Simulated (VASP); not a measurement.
Computed with PBE GGA, VASP's PBE PAW potentials (set 64) (plane waves; VASP).

VASP input:

POSCAR:
```
Ag2O
1
    4.8500210000     0.0000000000     0.0000000000
    0.0000000000     4.8500210000     0.0000000000
    0.0000000000     0.0000000000     4.8500210000
Ag O
4 2
Direct
  0.2500000000   0.2500000000   0.7500000000
  0.2500000000   0.7500000000   0.2500000000
  0.7500000000   0.7500000000   0.7500000000
  0.7500000000   0.2500000000   0.2500000000
  0.0000000000   0.0000000000   0.0000000000
  0.5000000000   0.5000000000   0.5000000000
```

### KPOINTS
```
Automatic
0
G
7 7 7
```

INCAR:
```
ALGO=Normal
EDIFF=1E-6
ENCUT=400
GGA=PE
ISIF=2
ISMEAR=0
LASPH=.TRUE.
LCHARG=.FALSE.
LMAXMIX=4
LREAL=.FALSE.
LWAVE=.FALSE.
NELM=100
PREC=Accurate
SIGMA=0.136
SYSTEM=Ag2O
```

POTCAR, in this order: Ag O (PBE.64 set). Program: vasp_std.

Output of the run:

File OSZICAR:
```
       N       E                     dE             d eps       ncg     rms          rms(c)
DAV:   1     0.331054947376E+03    0.33105E+03   -0.24833E+04  1320   0.132E+03
DAV:   2    -0.676491655416E+01   -0.33782E+03   -0.32782E+03  1502   0.318E+02
DAV:   3    -0.252579531988E+02   -0.18493E+02   -0.18293E+02  1462   0.747E+01
DAV:   4    -0.254886883954E+02   -0.23074E+00   -0.23031E+00  1474   0.881E+00
DAV:   5    -0.254916982299E+02   -0.30098E-02   -0.30081E-02  1493   0.940E-01    0.187E+01
DAV:   6    -0.218465528330E+02    0.36451E+01   -0.24903E+01  1646   0.352E+01    0.113E+01
DAV:   7    -0.215004876008E+02    0.34607E+00   -0.24944E+00  1496   0.123E+01    0.790E+00
DAV:   8    -0.215782199366E+02   -0.77732E-01   -0.14220E+00  1390   0.642E+00    0.363E+00
DAV:   9    -0.214738348613E+02    0.10439E+00   -0.32313E-01  1550   0.338E+00    0.728E-01
DAV:  10    -0.214731222832E+02    0.71258E-03   -0.26980E-02  1383   0.878E-01    0.258E-01
DAV:  11    -0.214730268314E+02    0.95452E-04   -0.64647E-04  1549   0.141E-01    0.141E-01
DAV:  12    -0.214730211831E+02    0.56482E-05   -0.23846E-04  1363   0.921E-02    0.173E-02
DAV:  13    -0.214730197080E+02    0.14751E-05   -0.22882E-05  1827   0.347E-02    0.124E-02
DAV:  14    -0.214730193370E+02    0.37103E-06   -0.31250E-06  1166   0.109E-02
   1 F= -.21473019E+02 E0= -.21471614E+02  d E =-.281026E-02
```

**OUTCAR**
```
------------------------ aborting loop because EDIFF is reached ----------------------------------------
  FORCE on cell =-STRESS in cart. coord.  units (eV):
  Direction    XX          YY          ZZ          XY          YZ          ZX
  --------------------------------------------------------------------------------------
  Total       -2.6464742     -2.6464742     -2.6464742     -0.0000000      0.0000000     -0.0000000
  in kB      -37.1661345    -37.1661345    -37.1661345     -0.0000000      0.0000000     -0.0000000
  external PRESSURE =     -37.1661345 kB  Pullay stress =       0.0000000 kB
  volume of cell :      114.09
      direct lattice vectors                 reciprocal lattice vectors
     4.850021000  0.000000000  0.000000000     0.206184674  0.000000000  0.000000000
     0.000000000  4.850021000  0.000000000     0.000000000  0.206184674  0.000000000
     0.000000000  0.000000000  4.850021000     0.000000000  0.000000000  0.206184674
  FREE ENERGIE OF THE ION-ELECTRON SYSTEM (eV)
  ---------------------------------------------------
  free  energy   TOTEN  =       -21.4730193370 eV

  energy  without entropy=      -21.4702090758  energy(sigma->0) =      -21.47161421
```
(Selected blocks of OUTCAR.)

At this cut-off the stress carries a Pulay error, which pulls relaxed volumes low.

The structure comes from a computed database's Ag2O entry; how it stands against other phases isn't given here. The cell was not relaxed at this level.
